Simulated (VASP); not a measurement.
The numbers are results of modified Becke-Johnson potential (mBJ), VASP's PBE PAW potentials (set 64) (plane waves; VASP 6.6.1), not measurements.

Input for VASP

**POSCAR**
```
BN
1
    2.5123138264     0.0000000000     0.0000000000
   -1.2561569131     2.1757278074     0.0000000000
    0.0000000000     0.0000000000     8.0066973696
B N
2 2
Direct
  0.6666670000   0.3333330000   0.7500000000
  0.3333330000   0.6666670000   0.2500000000
  0.0000000000   0.0000000000   0.7500000000
  0.0000000000   0.0000000000   0.2500000000
```

File KPOINTS:
```
Automatic mesh
0
Gamma
8 8 2
0 0 0
```

KPOINTS_OPT:
```
k-points along high-symmetry lines
7
Line-mode
Reciprocal
  0.000000   0.000000   0.000000 ! GAMMA
  0.500000   0.000000   0.000000 ! M

  0.500000   0.000000   0.000000 ! M
  0.333333   0.333333   0.000000 ! K

  0.333333   0.333333   0.000000 ! K
  0.000000   0.000000   0.000000 ! GAMMA

  0.000000   0.000000   0.000000 ! GAMMA
  0.000000   0.000000   0.500000 ! A

  0.000000   0.000000   0.500000 ! A
  0.500000   0.000000   0.500000 ! L

  0.500000   0.000000   0.500000 ! L
  0.333333   0.333333   0.500000 ! H

  0.333333   0.333333   0.500000 ! H
  0.000000   0.000000   0.500000 ! A

  0.500000   0.000000   0.500000 ! L
  0.500000   0.000000   0.000000 ! M

  0.333333   0.333333   0.500000 ! H
  0.333333   0.333333   0.000000 ! K
```

### INCAR
```
SYSTEM = BN
PREC = Accurate
ENCUT = 500
EDIFF = 1E-6
NELM = 200
ALGO = Normal
LREAL = .FALSE.
LASPH = .TRUE.
ISMEAR = 0
SIGMA = 0.05
METAGGA = MBJ
LMIXTAU = .TRUE.
LWAVE = .FALSE.
LCHARG = .FALSE.
ISIF = 0
```

POTCAR, in this order: B N (PBE.64 set). Program: vasp_std. Read from the step before: WAVECAR.

The run wrote:

OSZICAR:
```
       N       E                     dE             d eps       ncg     rms          rms(c)
DAV:   1    -0.251901274386E+01   -0.25190E+01   -0.24603E+00   484   0.182E+01    0.187E+00
DAV:   2    -0.312694176898E+01   -0.60793E+00   -0.43569E+00   564   0.271E+01    0.393E+00
DAV:   3    -0.388119520669E+01   -0.75425E+00   -0.32701E-01   592   0.430E+00    0.489E+00
DAV:   4    -0.395271293047E+01   -0.71518E-01   -0.21217E-02   564   0.133E+00    0.503E+00
DAV:   5    -0.162013521095E+00    0.37907E+01   -0.87585E-01   572   0.765E+00    0.135E+00
DAV:   6    -0.649221212367E+00   -0.48721E+00   -0.23946E-01   516   0.555E+00    0.531E-01
DAV:   7     0.171872043186E-01    0.66641E+00   -0.27774E-02   504   0.186E+00    0.627E-01
DAV:   8    -0.570216527664E+00   -0.58740E+00   -0.43948E-02   512   0.244E+00    0.685E-01
DAV:   9    -0.278832887746E+00    0.29138E+00   -0.11905E-02   512   0.122E+00    0.228E-01
DAV:  10    -0.176531876815E+00    0.10230E+00   -0.94852E-03   516   0.107E+00    0.124E-01
DAV:  11    -0.140822224336E+00    0.35710E-01   -0.20426E-03   512   0.435E-01    0.105E-01
DAV:  12    -0.108790368058E+00    0.32032E-01   -0.78860E-04   580   0.367E-01    0.898E-02
DAV:  13    -0.101048286678E+00    0.77421E-02   -0.35609E-04   564   0.210E-01    0.890E-02
DAV:  14    -0.771339640087E-01    0.23914E-01   -0.31715E-05   596   0.546E-02    0.541E-02
DAV:  15    -0.609047775902E-01    0.16229E-01   -0.31878E-05   588   0.569E-02    0.357E-02
DAV:  16    -0.542014096593E-01    0.67034E-02   -0.63925E-06   596   0.311E-02    0.297E-02
DAV:  17    -0.487352609014E-01    0.54661E-02   -0.54371E-06   552   0.286E-02    0.239E-02
DAV:  18    -0.325946745745E-01    0.16141E-01   -0.24315E-05   588   0.422E-02    0.139E-03
DAV:  19    -0.296291391489E-01    0.29655E-02   -0.71685E-06   504   0.353E-02    0.947E-04
DAV:  20    -0.273538266592E-01    0.22753E-02   -0.10651E-06   408   0.138E-02    0.153E-03
DAV:  21    -0.283093630392E-01   -0.95554E-03   -0.62507E-07   288   0.982E-03    0.152E-03
DAV:  22    -0.271336133321E-01    0.11757E-02   -0.11865E-07   276   0.471E-03    0.363E-04
DAV:  23    -0.263615587567E-01    0.77205E-03   -0.99012E-08   276   0.401E-03    0.111E-03
DAV:  24    -0.271487936689E-01   -0.78723E-03   -0.69978E-08   276   0.313E-03    0.596E-04
DAV:  25    -0.267862951478E-01    0.36250E-03   -0.37409E-08   276   0.249E-03    0.240E-04
DAV:  26    -0.269054178668E-01   -0.11912E-03   -0.75421E-09   268   0.114E-03    0.124E-04
DAV:  27    -0.268906550853E-01    0.14763E-04   -0.78912E-10   264   0.380E-04    0.845E-05
DAV:  28    -0.270373673095E-01   -0.14671E-03   -0.13993E-09   264   0.331E-04    0.180E-04
DAV:  29    -0.270291668955E-01    0.82004E-05   -0.20269E-09   264   0.615E-04    0.805E-05
DAV:  30    -0.270044835970E-01    0.24683E-04   -0.23711E-10   264   0.172E-04    0.237E-05
DAV:  31    -0.270293183755E-01   -0.24835E-04   -0.79375E-11   260   0.111E-04    0.627E-05
DAV:  32    -0.270136283898E-01    0.15690E-04   -0.64728E-11   264   0.935E-05    0.273E-05
DAV:  33    -0.270070915080E-01    0.65369E-05   -0.14799E-11   256   0.360E-05    0.148E-05
DAV:  34    -0.270062621676E-01    0.82934E-06   -0.48254E-12   264   0.155E-05
   1 F= -.27006262E-01 E0= -.27006262E-01  d E =-.659034E-12
       N       E                     dE             ncg
       N       E                     dE             ncg
       N       E                     dE             ncg
       N       E                     dE             ncg
```

**OUTCAR**
```
------------------------ aborting loop because EDIFF is reached ----------------------------------------
  volume of cell :       43.77
      direct lattice vectors                 reciprocal lattice vectors
     2.512313826  0.000000000  0.000000000     0.398039445  0.229808158  0.000000000
    -1.256156913  2.175727807  0.000000000     0.000000000  0.459616316  0.000000000
     0.000000000  0.000000000  8.006697370     0.000000000  0.000000000  0.124895441
  FREE ENERGIE OF THE ION-ELECTRON SYSTEM (eV)
  ---------------------------------------------------
  free  energy   TOTEN  =        -0.0270062622 eV

  energy  without entropy=       -0.0270062622  energy(sigma->0) =       -0.02700626

     CMBJ =    1.0000

     CMBJA=   -0.0120

     CMBJB=    1.0230

     CMBJE=    0.5000

    CMBJ =    1.3598
```
(Selected blocks of OUTCAR.)

File OUTCAR:
```
 val. band max:        1.4853164127   @ k =   0.3750   0.2500   0.0000

 cond. band min:       7.6511934768   @ k =   0.5000   0.0000   0.0000


 Fermi energy:         1.7167231638

 k-point     1 :       0.0000    0.0000    0.0000
  band No.  band energies     occupation
      1     -17.1650      2.00000
      2     -17.1261      2.00000
      3      -3.4157      2.00000
      4      -2.8333      2.00000
      5      -0.3507      2.00000
      6      -0.3507      2.00000
      7      -0.3466      2.00000
      8      -0.3465      2.00000
      9       8.1314      0.00000
     10      11.9773      0.00000
     11      13.2646      0.00000
     12      13.9181      0.00000

 k-point     2 :       0.1250    0.0000    0.0000
  band No.  band energies     occupation
      1     -16.8746      2.00000
      2     -16.8374      2.00000
      3      -3.0243      2.00000
      4      -2.4581      2.00000
      5      -1.5094      2.00000
      6      -1.4957      2.00000
      7      -0.8476      2.00000
      8      -0.8428      2.00000
      9       8.6530      0.00000
     10      12.0279      0.00000
     11      13.2942      0.00000
     12      13.6915      0.00000

 k-point     3 :       0.2500    0.0000    0.0000
  band No.  band energies     occupation
      1     -16.0541      2.00000
      2     -16.0215      2.00000
      3      -4.0232      2.00000
      4      -3.9998      2.00000
      5      -1.9058      2.00000
      6      -1.8506      2.00000
      7      -1.8441      2.00000
      8      -1.3946      2.00000
      9      10.0007      0.00000
     10      11.3359      0.00000
     11      12.7876      0.00000
     12      12.8323      0.00000

 k-point     4 :       0.3750    0.0000    0.0000
  band No.  band energies     occupation
      1     -14.9391      2.00000
      2     -14.9138      2.00000
      3      -6.4955      2.00000
      4      -6.4631      2.00000
      5      -2.6716      2.00000
      6      -2.6641      2.00000
...
```

mBJ is a potential without an energy functional, so only the levels count. The 8 × 8 × 2 mesh misses K, where the valence band peaks at 1.63 eV, so the band edges printed above give too wide a gap. With the high-symmetry lines included, the gap is 6.03 eV, from K to M. Without a dispersion term in the relaxation, distances and binding between the weakly bound layers, chains or molecules are unreliable, and so is what depends on them.

The structure comes from a computed database's BN entry (P6_3/mmc); how it stands against other phases isn't given here. Its layers are stacked with nitrogen above nitrogen, unlike ordinary hexagonal BN, where boron sits above nitrogen. It was relaxed first, which changed the volume by +10 %. The cell's shape comes from a PBE relaxation.
